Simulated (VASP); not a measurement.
# WSeS in VASP: single point with PBEsol+D3(BJ)

Aim: the single point of WSeS with PBEsol+D3(BJ).

All numbers are computed with VASP 6.6.1; they aren't measurements. Logs are shortened: lines on timing, memory, paths and dates and some standing lists are left out, and cuts for length are marked.

### 1 Starting point

The cell holds a slab with vacuum, 3 atoms: a = 3.181 Å, b = 3.181 Å, c = 25.980 Å, α = 90.00°, β = 90.00°, γ = 120.00°.

The cell was built by a generator and needn't be a form met in nature.

### 2 Single point, PBEsol+D3(BJ)

INCAR

```
ALGO = Normal
DIPOL = 0.5 0.5 0.359
EDIFF = 1E-6
ENCUT = 520
GGA = PS
IDIPOL = 3
ISIF = 2
ISMEAR = 0
IVDW = 12
LASPH = T
LCHARG = F
LDIPOL = T
LREAL = F
LWAVE = F
NBANDS = 20
NELM = 100
PREC = Accurate
SIGMA = 0.04
```

KPOINTS

```
k-points
0
Gamma
  12 12 1
```

POSCAR

```
WSeS
1.0
    3.1812230116      0.0000000000      0.0000000000
   -1.5906115058      2.7550199431      0.0000000000
    0.0000000000      0.0000000000     25.9800000000
S W Se
1 1 1
Direct
    0.6666666667      0.3333333333      0.2974816481
    0.3333333333      0.6666666667      0.3567587582
    0.6666666667      0.3333333333      0.4224804821
```

Potentials or basis: VASP PAW PBE potentials, release 64 (S, W_sv, Se).

Command:

```
$ cat potpaw_PBE.64/S/POTCAR potpaw_PBE.64/W_sv/POTCAR potpaw_PBE.64/Se/POTCAR > POTCAR
$ mpirun -np 1 vasp_std > vasp.out
```

OUTCAR:

```text
EDIFF = 1E-6
   ENCUT = 520
   GGA = PS
   ISIF = 2
   ISMEAR = 0
   IVDW = 12
   LASPH = T
   LREAL = F
   NELM = 100
   PREC = Accurate
 IVDW          = 12

 ion  position               nearest neighbor table
   1  0.667  0.333  0.297-   2 2.40   2 2.40   2 2.40
   2  0.333  0.667  0.357-   1 2.40   1 2.40   1 2.40   3 2.51   3 2.51   3 2.51
   3  0.667  0.333  0.422-   2 2.51   2 2.51   2 2.51

  LATTYP: Found a hexagonal cell.
 ALAT       =     3.1812230116
 C/A-ratio  =     8.1666704614

  Lattice vectors:

 A1 = (   3.1812230116,   0.0000000000,   0.0000000000)
 A2 = (  -1.5906115058,   2.7550199431,   0.0000000000)
 A3 = (   0.0000000000,   0.0000000000,  25.9800000000)

Analysis of symmetry for initial positions (statically):
=====================================================================
 Subroutine PRICEL returns:
 Original cell was already a primitive cell.

 Routine SETGRP: Setting up the symmetry group for a
 hexagonal supercell.

 Subroutine GETGRP returns: Found  6 space group operations
 (whereof  6 operations were pure point group operations)
 out of a pool of 24 trial point group operations.

The static configuration has the point symmetry C_3v.

Analysis of symmetry for dynamics (positions and initial velocities):
=====================================================================
 Subroutine PRICEL returns:
 Original cell was already a primitive cell.

 Routine SETGRP: Setting up the symmetry group for a
 hexagonal supercell.

 Subroutine GETGRP returns: Found  6 space group operations
 (whereof  6 operations were pure point group operations)
 out of a pool of 24 trial point group operations.

The dynamic configuration has the point symmetry C_3v.

 Subroutine INISYM returns: Found  6 space group operations
 (whereof  6 operations are pure point group operations),
 and found     1 'primitive' translations

----------------------------------------------------------------------------------------

                                     Primitive cell

  volume of cell :     227.6974

  direct lattice vectors                    reciprocal lattice vectors
     3.181223012  0.000000000  0.000000000     0.314344514  0.181486890  0.000000000
    -1.590611506  2.755019943  0.000000000     0.000000000  0.362973779  0.000000000
     0.000000000  0.000000000 25.980000000     0.000000000  0.000000000  0.038491147

  length of vectors
     3.181223012  3.181223012 25.980000000     0.362973779  0.362973779  0.038491147

  position of ions in fractional coordinates (direct lattice)
     0.666666667  0.333333333  0.297481648
     0.333333333  0.666666667  0.356758758
     0.666666667  0.333333333  0.422480482

  ion indices of the primitive-cell ions
   primitive index   ion index
                 1           1
                 2           2
                 3           3

----------------------------------------------------------------------------------------

 KPOINTS: k-points

Automatic generation of k-mesh.
 Grid dimensions read from file:
 generate k-points for:   12   12    1

 Generating k-lattice:

  Cartesian coordinates                     Fractional coordinates (reciprocal lattice)
     0.026195376  0.015123907  0.000000000     0.083333333  0.000000000  0.000000000
     0.000000000  0.030247815  0.000000000     0.000000000  0.083333333  0.000000000
     0.000000000  0.000000000  0.038491147     0.000000000  0.000000000  1.000000000

  Length of vectors
     0.030247815  0.030247815  0.038491147

  Shift w.r.t. Gamma in fractional coordinates (k-lattice)
     0.000000000  0.000000000  0.000000000

 Subroutine IBZKPT returns following result:
 ===========================================

 Found     19 irreducible k-points:

 Following reciprocal coordinates:
            Coordinates               Weight
  0.000000  0.000000  0.000000      1.000000
  0.083333  0.000000  0.000000      6.000000
  0.166667 -0.000000  0.000000      6.000000
  0.250000  0.000000  0.000000      6.000000
  0.333333  0.000000  0.000000      6.000000
  0.416667 -0.000000  0.000000      6.000000
[... 11 lines left out ...]
  0.333333  0.250000  0.000000     12.000000
  0.333333  0.333333  0.000000      2.000000
   k-points           NKPTS =     19   k-points in BZ     NKDIM =     19   number of bands    NBANDS=     20
   number of dos      NEDOS =    301   number of ions     NIONS =      3
   total plane-waves  NPLWV = 112896
   dimension x,y,z NGX =    24 NGY =   24 NGZ =  196
   dimension x,y,z NGXF=    48 NGYF=   48 NGZF=  392
   ions per type =               1   1   1
   NGX,Y,Z   is equivalent  to a cutoff of  12.54, 12.54, 12.54 a.u.
   NGXF,Y,Z  is equivalent  to a cutoff of  25.08, 25.08, 25.08 a.u.
 SYSTEM =  unknown system
   PREC   = accura    normal or accurate (medium, high low for compatibility)
   ISTART =      0    job   : 0-new  1-cont  2-samecut
   ICHARG =      2    charge: 1-file 2-atom 10-const
   ISPIN  =      1    spin polarized calculation?
   LNONCOLLINEAR =      F non collinear calculations
   LSORBIT =      F    spin-orbit coupling
   LASPH  =      T    aspherical Exc in radial PAW
   ENCUT  =  520.0 eV  38.22 Ry    6.18 a.u.   5.91  5.91 48.31*2*pi/ulx,y,z
   NELM   =    100;   NELMIN=  2; NELMDL= -5     # of ELM steps
   EDIFF  = 0.1E-05   stopping-criterion for ELM
   LREAL  =      F    real-space projection
   EDIFFG = 0.1E-04   stopping-criterion for IOM
   NSW    =      0    number of steps for IOM
   IBRION =     -1    ionic relax: 0-MD 1-quasi-New 2-CG
   NFREE  =      0    steps in history (QN), initial steepest desc. (CG)
   ISIF   =      2    stress and relaxation
   ISYM   =      2    0-nonsym 1-usesym 2-fastsym
   POTIM  = 0.5000    time-step for ionic-motion
   TEBEG  =    0.0;   TEEND  =   0.0 temperature during run
   PSTRESS=    0.0 pullay stress
   NELECT =      26.0000    total number of electrons
   NUPDOWN=      -1.0000    fix difference up-down
   EMIN   =  10.00;   EMAX   =-10.00  energy-range for DOS
   EFERMI =   0.00;   METHOD = LEGACY
   ISMEAR =     0;   SIGMA  =   0.04  broadening in eV -4-tet -1-fermi 0-gaus
   EFERMI_NEDOS =   21; number of points for ismear=-14 and -15
   IALGO  =     38    algorithm
   IMIX   =      4    mixing-type and parameters
     AMIX     =   0.40;   BMIX     =  1.00
     AMIX_MAG =   1.60;   BMIX_MAG =  1.00
  volume/ion in A,a.u.               =      75.90       512.19
  Fermi-wavevector in a.u.,A,eV,Ry     =   0.794231  1.500878  8.582585  0.630802
  Thomas-Fermi vector in A             =   1.900322
   LORBIT       =      0    0 simple, 1 ext, 2 COOP (PROOUT), +10 PAW based schemes
   GGA     = PS    functional components
   LHFCALC =     F    Hartree Fock is set to
   AEXX    =    0.0000 exact exchange contribution
   IVDW    =    12    specifies the selected vdW correction
   LEPSILON=     F    determine dielectric tensor
   LRPA    =     F    only Hartree local field effects (RPA)
 non-spin polarized calculation
 Gauss-broadening in eV      SIGMA  =   0.04
  energy-cutoff  :      520.00
  volume of cell :      227.70
 maximum number of plane-waves:      6177
 NGX is ok and might be reduce to    24
   NGX = 11   NGY = 11   NGZ = 97

 dipolmoment           0.000000      0.000000      0.000015 electrons x Angstroem

 number of electron      26.0000000 magnetization

 dipolmoment           0.000000      0.000000     -0.032925 electrons x Angstroem

 Free energy of the ion-electron system (eV)
  ---------------------------------------------------
  ext. energy  EPLUGINS =         0.00000000
  ---------------------------------------------------
  free energy    TOTEN  =       -24.20516681 eV

  energy without entropy =      -24.20516681  energy(sigma->0) =      -24.20516681

 E-fermi :  -2.1926     XC(G=0):  -3.0953

 val. band max:       -2.5109968390   @ k =   0.3333   0.3333   0.0000
 cond. band min:      -0.7033491362   @ k =   0.1667   0.1667   0.0000
 fundamental gap:      1.8076477028
 Fermi energy:        -2.1926033081

 k-point     1 :       0.0000    0.0000    0.0000
  band No.  band energies     occupation
      1     -76.3671      2.00000
      2     -40.6645      2.00000
      3     -40.4614      2.00000
      4     -40.4614      2.00000
      5     -17.5354      2.00000
      6     -15.9437      2.00000
[... 12 lines left out ...]
     19       2.7723      0.00000
     20       2.9147      0.00000

 k-point     2 :       0.0833    0.0000    0.0000
  band No.  band energies     occupation
      1     -76.3659      2.00000
      2     -40.6601      2.00000
      3     -40.4845      2.00000
      4     -40.4667      2.00000
      5     -17.4174      2.00000
      6     -15.8900      2.00000
[... 12 lines left out ...]
     19       3.0188      0.00000
     20       3.0557      0.00000

 k-point     3 :       0.1667   -0.0000    0.0000
  band No.  band energies     occupation
      1     -76.3628      2.00000
      2     -40.6484      2.00000
      3     -40.5474      2.00000
      4     -40.4814      2.00000
      5     -17.0791      2.00000
      6     -15.7369      2.00000
[... 12 lines left out ...]
     19       3.4648      0.00000
     20       3.4716      0.00000

 k-point     4 :       0.2500    0.0000    0.0000
  band No.  band energies     occupation
      1     -76.3585      2.00000
      2     -40.6329      2.00000
      3     -40.6315      2.00000
      4     -40.5013      2.00000
      5     -16.5695      2.00000
      6     -15.5104      2.00000
[... 12 lines left out ...]
     19       4.0423      0.00000
     20       4.1347      0.00000

 k-point     5 :       0.3333    0.0000    0.0000
  band No.  band energies     occupation
      1     -76.3543      2.00000
      2     -40.7156      2.00000
      3     -40.6160      2.00000
      4     -40.5211      2.00000
      5     -15.9801      2.00000
      6     -15.2579      2.00000
[... 12 lines left out ...]
     19       4.3877      0.00000
     20       4.7712      0.00000

 k-point     6 :       0.4167   -0.0000    0.0000
  band No.  band energies     occupation
      1     -76.3512      2.00000
      2     -40.7760      2.00000
      3     -40.6041      2.00000
      4     -40.5356      2.00000
      5     -15.4699      2.00000
      6     -15.0489      2.00000
[... 12 lines left out ...]
     19       4.6700      0.00000
     20       4.9506      0.00000

 k-point     7 :       0.5000    0.0000    0.0000
  band No.  band energies     occupation
      1     -76.3500      2.00000
      2     -40.7979      2.00000
      3     -40.5998      2.00000
      4     -40.5409      2.00000
      5     -15.2604      2.00000
      6     -14.9632      2.00000
[... 12 lines left out ...]
     19       4.9017      0.00000
     20       5.1079      0.00000
[... 162 lines left out ...]
 k-point    15 :       0.3333    0.1667    0.0000
  band No.  band energies     occupation
      1     -76.3500      2.00000
      2     -40.7559      2.00000
      3     -40.5998      2.00000
      4     -40.5845      2.00000
      5     -15.2926      2.00000
      6     -14.9516      2.00000
[... 12 lines left out ...]
     19       5.3546      0.00000
     20       5.9182      0.00000

 k-point    16 :       0.4167    0.1667    0.0000
  band No.  band energies     occupation
      1     -76.3490      2.00000
      2     -40.7705      2.00000
      3     -40.5961      2.00000
      4     -40.5936      2.00000
      5     -15.1101      2.00000
      6     -14.8688      2.00000
[... 12 lines left out ...]
     19       5.8583      0.00000
     20       6.3851      0.00000

 k-point    17 :       0.2500    0.2500    0.0000
  band No.  band energies     occupation
      1     -76.3500      2.00000
      2     -40.7360      2.00000
      3     -40.6049      2.00000
      4     -40.5998      2.00000
      5     -15.3032      2.00000
      6     -14.9476      2.00000
[... 12 lines left out ...]
     19       5.3645      0.00000
     20       5.7027      0.00000

 k-point    18 :       0.3333    0.2500    0.0000
  band No.  band energies     occupation
      1     -76.3485      2.00000
      2     -40.7400      2.00000
      3     -40.6388      2.00000
      4     -40.5939      2.00000
      5     -15.0235      2.00000
      6     -14.8108      2.00000
[... 12 lines left out ...]
     19       5.0837      0.00000
     20       6.3929      0.00000

 k-point    19 :       0.3333    0.3333    0.0000
  band No.  band energies     occupation
      1     -76.3479      2.00000
      2     -40.7132      2.00000
      3     -40.6797      2.00000
      4     -40.5917      2.00000
      5     -14.9260      2.00000
      6     -14.7514      2.00000
[... 12 lines left out ...]
     19       4.4691      0.00000
     20       6.6718      0.00000

------------------------ aborting loop because EDIFF is reached ----------------------------------------

 vacuum level on the upper side and lower side of the slab       (xc-potential included)        -0.340         0.325

 Edisp (eV)   -0.81769

 E8    (eV) :    -0.5614

  FORCE on cell =-STRESS in cart. coord.  units (eV):
  Direction    XX          YY          ZZ          XY          YZ          ZX
  --------------------------------------------------------------------------------------
  -------------------------------------------------------------------------------------
  Total       0.16408     0.16408     0.30974    -0.00000    -0.00000     0.00000
  in kB       1.15452     1.15452     2.17950    -0.00000    -0.00000     0.00000
  external pressure =        1.50 kB  Pullay stress =        0.00 kB

 VOLUME and BASIS-vectors are now :
 -----------------------------------------------------------------------------
  energy-cutoff  :      520.00
  volume of cell :      227.70
      direct lattice vectors                 reciprocal lattice vectors
     3.181223012  0.000000000  0.000000000     0.314344514  0.181486890  0.000000000
    -1.590611506  2.755019943  0.000000000     0.000000000  0.362973779  0.000000000
     0.000000000  0.000000000 25.980000000     0.000000000  0.000000000  0.038491147

 POSITION                                       TOTAL-FORCE (eV/Angst)
 -----------------------------------------------------------------------------------
      1.59061      0.91834      7.72857        -0.000000      0.000000     -0.036974
     -0.00000      1.83668      9.26859         0.000000     -0.000000     -0.123678
      1.59061      0.91834     10.97604        -0.000000     -0.000000      0.160651
 -----------------------------------------------------------------------------------
    total drift:                                0.000000      0.000000      0.000037

  FREE ENERGIE OF THE ION-ELECTRON SYSTEM (eV)
  ---------------------------------------------------
  free  energy   TOTEN  =       -25.0228598556 eV

  energy  without entropy=      -25.0228598556  energy(sigma->0) =      -25.02285986

 vacuum level on the upper side and lower side of the slab         2.563         3.243
```

Run time: 88 s. Hardware: 1 thread of AMD EPYC 9R14 (Zen 4), shared host; peak memory 0.34 GiB.

What came out:

```
Free energy                : -25.0229 eV
Largest force              : 0.161 eV/Å
Band gap on the k mesh     : 1.81 eV, indirect (least direct gap 1.93 eV)
Dispersion energy per atom : -0.273 eV
```

Forces in eV/Å, atoms in the order of the input:
```
S    0.000  0.000 -0.037
W    0.000  0.000 -0.124
Se   0.000  0.000  0.161
```

Caveat: the PAW data sets were made with another functional, which shifts forces and pressure a little; spin-orbit coupling is left out, which moves the levels of the heavy elements.
